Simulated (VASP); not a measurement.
OSZICAR of a VASP run on ZrSe$_{2}$ (1T layered):

File OSZICAR:
```
       N       E                     dE             d eps       ncg     rms          rms(c)
DAV:   1     0.172663774755E+03    0.17266E+03   -0.11147E+04   768   0.127E+03
DAV:   2    -0.114182161100E+02   -0.18408E+03   -0.18199E+03  1016   0.296E+02
DAV:   3    -0.211130007783E+02   -0.96948E+01   -0.96808E+01  1384   0.645E+01
DAV:   4    -0.212796583421E+02   -0.16666E+00   -0.16663E+00  1024   0.766E+00
DAV:   5    -0.212845609149E+02   -0.49026E-02   -0.49024E-02  1224   0.904E-01    0.132E+01
DAV:   6    -0.196395621385E+02    0.16450E+01   -0.78852E+00   936   0.146E+01    0.533E+00
DAV:   7    -0.195837254107E+02    0.55837E-01   -0.49031E-01  1016   0.421E+00    0.249E+00
DAV:   8    -0.195814254578E+02    0.23000E-02   -0.96888E-02  1016   0.195E+00    0.505E-01
DAV:   9    -0.195831225179E+02   -0.16971E-02   -0.95389E-03  1104   0.732E-01    0.236E-01
DAV:  10    -0.195834156991E+02   -0.29318E-03   -0.12648E-03  1064   0.278E-01    0.709E-02
DAV:  11    -0.195834298490E+02   -0.14150E-04   -0.80432E-05   976   0.605E-02    0.253E-02
DAV:  12    -0.195834486488E+02   -0.18800E-04   -0.49143E-05   920   0.429E-02    0.918E-03
DAV:  13    -0.195834517595E+02   -0.31107E-05   -0.24862E-06  1008   0.956E-03    0.340E-03
DAV:  14    -0.195834522271E+02   -0.46763E-06   -0.13681E-06   968   0.757E-03    0.933E-04
DAV:  15    -0.195834521728E+02    0.54289E-07   -0.10250E-07   720   0.196E-03
   1 F= -.19583452E+02 E0= -.19583452E+02  d E =-.192739E-09
```

Which electronic solver shows in the log?

It is blocked Davidson (ALGO = Normal, or the opening steps of other solvers). The INCAR had ALGO = Normal.

Can the final energy be trusted as converged?

Self-consistency was reached. It stopped with EDIFF = 1E-7, NELM = 100 (PBE GGA, plane waves, VASP's PBE PAW potentials (set 64)). Without a dispersion term in the relaxation, distances and binding between the weakly bound layers, chains or molecules are unreliable, and so is what depends on them.

The compound is ZrSe2 in the 1T layered structure. It was relaxed first, which changed the volume by +10 %.
